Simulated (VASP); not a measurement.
Calculation: PBE GGA, VASP's PBE PAW potentials (set 64) (plane waves; VASP).

A VASP calculation is set up with these files.

INCAR:
```
! general
SYSTEM  = InSb
PREC    = Accurate
ENCUT   = 500
LREAL   = .FALSE.
LASPH   = .TRUE.   ! aspherical one-centre terms

! electronic loop
EDIFF   = 1E-6   ! SCF stop (eV)
NELM    = 100   ! most electronic steps
ALGO    = Normal   ! blocked Davidson
LMAXMIX = 4   ! l cut-off of mixed one-centre charges

! smearing
ISMEAR  = 0
SIGMA   = 0.05

! functional
GGA     = PE

! ions
IBRION  = 2   ! conjugate gradients
NSW     = 40
ISIF    = 3
EDIFFG  = -0.02
PSTRESS = 200   ! kbar

! output
LWAVE   = .FALSE.
LCHARG  = .FALSE.
```

### POSCAR
```
InSb
1.0
  0.0000000000   3.1278804756   3.1278804756
  3.1278804756   0.0000000000   3.1278804756
  3.1278804756   3.1278804756   0.0000000000
In Sb
1 1
Cart
  0.0000000000   0.0000000000   0.0000000000
  1.5639402378   1.5639402378   1.5639402378
```

### KPOINTS
```
Regular mesh
0
gamma
7 7 7
0 0 0
```

POTCAR, in this order: In_d Sb (PBE.64 set). Program: vasp_std.

What VASP printed:

**OSZICAR**
```
       N       E                     dE             d eps       ncg     rms          rms(c)
DAV:   1     0.114220138354E+03    0.11422E+03   -0.79990E+03   520   0.140E+03
DAV:   2     0.797957812651E+00   -0.11342E+03   -0.11036E+03   535   0.321E+02
DAV:   3    -0.656391510080E+01   -0.73619E+01   -0.72501E+01   660   0.879E+01
DAV:   4    -0.675990131363E+01   -0.19599E+00   -0.19591E+00   635   0.165E+01
DAV:   5    -0.677086680809E+01   -0.10965E-01   -0.10965E-01   759   0.316E+00    0.497E+00
DAV:   6    -0.665354489261E+01    0.11732E+00   -0.18902E-01   736   0.825E+00    0.289E+00
DAV:   7    -0.663207801853E+01    0.21467E-01   -0.97005E-02   700   0.366E+00    0.717E-01
DAV:   8    -0.663281772354E+01   -0.73971E-03   -0.96808E-03   682   0.145E+00    0.362E-01
DAV:   9    -0.663335343807E+01   -0.53571E-03   -0.87744E-04   606   0.285E-01    0.115E-01
DAV:  10    -0.663346187955E+01   -0.10844E-03   -0.86151E-05   635   0.907E-02    0.430E-02
DAV:  11    -0.663349998327E+01   -0.38104E-04   -0.60872E-05   560   0.759E-02    0.182E-02
DAV:  12    -0.663350108834E+01   -0.11051E-05   -0.11085E-06   478   0.159E-02    0.612E-03
DAV:  13    -0.663350075685E+01    0.33149E-06   -0.16571E-06   534   0.818E-03
   1 F= 0.10066136E+01 E0= 0.10066136E+01  d E =0.100661E+01
       N       E                     dE             d eps       ncg     rms          rms(c)
DAV:   1    -0.210779226329E+02   -0.14444E+02   -0.27859E+02   650   0.272E+02    0.361E+01
DAV:   2    -0.496584348593E+01    0.16112E+02   -0.58667E+01   615   0.289E+02    0.695E+00
DAV:   3    -0.421259163967E+01    0.75325E+00   -0.31873E+00   620   0.179E+01    0.633E+00
DAV:   4    -0.403755366523E+01    0.17504E+00   -0.61365E-01   638   0.888E+00    0.329E+00
DAV:   5    -0.405263769067E+01   -0.15084E-01   -0.30251E-02   740   0.218E+00    0.146E+00
DAV:   6    -0.405623923874E+01   -0.36015E-02   -0.12123E-02   720   0.169E+00    0.314E-01
DAV:   7    -0.405622331534E+01    0.15923E-04   -0.98876E-04   618   0.385E-01    0.127E-01
DAV:   8    -0.405627064606E+01   -0.47331E-04   -0.80759E-05   810   0.122E-01    0.209E-02
DAV:   9    -0.405627244531E+01   -0.17993E-05   -0.92635E-06   739   0.530E-02    0.196E-02
DAV:  10    -0.405627305044E+01   -0.60513E-06   -0.12820E-06   438   0.889E-03
   2 F= 0.16439725E+01 E0= 0.16439726E+01  d E =0.637359E+00
       N       E                     dE             d eps       ncg     rms          rms(c)
DAV:   1    -0.117386236071E+02   -0.76824E+01   -0.17592E+02   655   0.369E+02    0.134E+01
DAV:   2    -0.725704530111E+01    0.44816E+01   -0.10329E+01   645   0.690E+01    0.590E+00
DAV:   3    -0.618102145575E+01    0.10760E+01   -0.37826E+00   685   0.409E+01    0.133E+00
DAV:   4    -0.614791925147E+01    0.33102E-01   -0.25126E-01   630   0.782E+00    0.896E-01
DAV:   5    -0.613849386091E+01    0.94254E-02   -0.13716E-02   771   0.116E+00    0.455E-01
DAV:   6    -0.613663897961E+01    0.18549E-02   -0.61626E-03   638   0.191E+00    0.188E-01
DAV:   7    -0.613610827504E+01    0.53070E-03   -0.29154E-03   650   0.108E+00    0.657E-02
DAV:   8    -0.613608018674E+01    0.28088E-04   -0.22958E-04   625   0.307E-01    0.261E-02
DAV:   9    -0.613608559598E+01   -0.54092E-05   -0.20329E-05   715   0.906E-02    0.146E-02
DAV:  10    -0.613608272657E+01    0.28694E-05   -0.12940E-05   640   0.903E-02    0.347E-03
DAV:  11    -0.613608323895E+01   -0.51238E-06   -0.46228E-07   265   0.103E-02
   3 F= 0.80455776E+00 E0= 0.80455776E+00  d E =-.202056E+00
       N       E                     dE             d eps       ncg     rms          rms(c)
DAV:   1    -0.610565017802E+01    0.30433E-01   -0.10514E-01   660   0.715E+00    0.439E-01
DAV:   2    -0.610192102217E+01    0.37292E-02   -0.81090E-03   635   0.233E+00    0.151E-01
DAV:   3    -0.610132159210E+01    0.59943E-03   -0.16908E-03   695   0.958E-01    0.923E-02
DAV:   4    -0.610131228210E+01    0.93100E-05   -0.68971E-05   535   0.864E-02    0.643E-02
DAV:   5    -0.610130596729E+01    0.63148E-05   -0.15169E-05   600   0.371E-02    0.257E-02
DAV:   6    -0.610130817734E+01   -0.22100E-05   -0.25464E-06   589   0.162E-02    0.460E-03
DAV:   7    -0.610130848156E+01   -0.30422E-06   -0.29171E-07   260   0.965E-03
   4 F= 0.80380420E+00 E0= 0.80380420E+00  d E =-.202809E+00
       N       E                     dE             d eps       ncg     rms          rms(c)
DAV:   1    -0.608780151232E+01    0.13507E-01   -0.16891E-02   660   0.288E+00    0.175E-01
DAV:   2    -0.608720361597E+01    0.59790E-03   -0.12881E-03   635   0.928E-01    0.604E-02
DAV:   3    -0.608710874278E+01    0.94873E-04   -0.27332E-04   695   0.386E-01    0.370E-02
DAV:   4    -0.608710825044E+01    0.49234E-06   -0.11121E-05   540   0.349E-02    0.260E-02
DAV:   5    -0.608710887859E+01   -0.62815E-06   -0.24651E-06   567   0.145E-02
   5 F= 0.80380626E+00 E0= 0.80380626E+00  d E =-.202807E+00
       N       E                     dE             d eps       ncg     rms          rms(c)
DAV:   1    -0.610842923668E+01   -0.21321E-01   -0.33707E-02   660   0.409E+00    0.245E-01
DAV:   2    -0.610725972719E+01    0.11695E-02   -0.25408E-03   635   0.129E+00    0.856E-02
DAV:   3    -0.610706080820E+01    0.19892E-03   -0.55228E-04   695   0.547E-01    0.517E-02
DAV:   4    -0.610705471466E+01    0.60935E-05   -0.22237E-05   535   0.498E-02    0.364E-02
DAV:   5    -0.610704631772E+01    0.83969E-05   -0.48344E-06   590   0.198E-02    0.149E-02
DAV:   6    -0.610704448278E+01    0.18349E-05   -0.55041E-07   295   0.878E-03    0.240E-03
DAV:   7    -0.610704418343E+01    0.29936E-06   -0.45158E-07   260   0.133E-02
   6 F= 0.80385397E+00 E0= 0.80385397E+00  d E =0.477073E-04
       N       E                     dE             d eps       ncg     rms          rms(c)
DAV:   1    -0.609457691311E+01    0.12468E-01   -0.14531E-02   655   0.267E+00    0.161E-01
DAV:   2    -0.609406584615E+01    0.51107E-03   -0.11030E-03   630   0.857E-01    0.559E-02
DAV:   3    -0.609398476853E+01    0.81078E-04   -0.23410E-04   695   0.357E-01    0.341E-02
DAV:   4    -0.609398444298E+01    0.32555E-06   -0.95301E-06   530   0.323E-02
   7 F= 0.80378474E+00 E0= 0.80378474E+00  d E =-.215254E-04
```

**OUTCAR**
```
------------------------ aborting loop because EDIFF is reached ----------------------------------------
  FORCE on cell =-STRESS in cart. coord.  units (eV):
  Direction    XX          YY          ZZ          XY          YZ          ZX
  --------------------------------------------------------------------------------------
  Total        6.9078584      6.9078584      6.9078584      0.0000000      0.0000000      0.0000000
  in kB      200.2925346    200.2925346    200.2925346      0.0000000      0.0000000      0.0000000
  external PRESSURE =       0.2925346 kB  Pullay stress =     200.0000000 kB
  volume of cell :       55.26
      direct lattice vectors                 reciprocal lattice vectors
     0.000000000  3.023103965  3.023103965    -0.165392923  0.165392923  0.165392923
     3.023103965  0.000000000  3.023103965     0.165392923 -0.165392923  0.165392923
     3.023103965  3.023103965 -0.000000000     0.165392923  0.165392923 -0.165392923
  FREE ENERGIE OF THE ION-ELECTRON SYSTEM (eV)
  ---------------------------------------------------
  free  energy   TOTEN  =        -6.0939844430 eV

  energy  without entropy=       -6.0939844430  energy(sigma->0) =       -6.09398444
  enthalpy is  TOTEN    =         0.8037847394 eV   P V=        6.8977691824

 reached required accuracy - stopping structural energy minimisation
```
(Selected blocks of OUTCAR.)

**CONTCAR**
```
InSb
   1.00000000000000
     0.0000000000000000    3.0231039650890530    3.0231039650890530
     3.0231039650890530    0.0000000000000000    3.0231039650890530
     3.0231039650890530    3.0231039650890530   -0.0000000000000000
  In              Sb
     1     1
Direct
     0.0000000000000000    0.0000000000000000    0.0000000000000000
     0.2500000000000000    0.2500000000000000    0.2500000000000000
```

Energy and stress use the plane-wave basis of the starting cell.

The compound is InSb in the zinc blende structure. This run relaxes it under an external pressure of 20 GPa. Symmetry was kept, so distortions that lower it aren't found. Real InSb leaves zinc blende for denser, metallic phases well below this pressure, so the result describes a hypothetical compressed zinc blende crystal, not the stable phase.
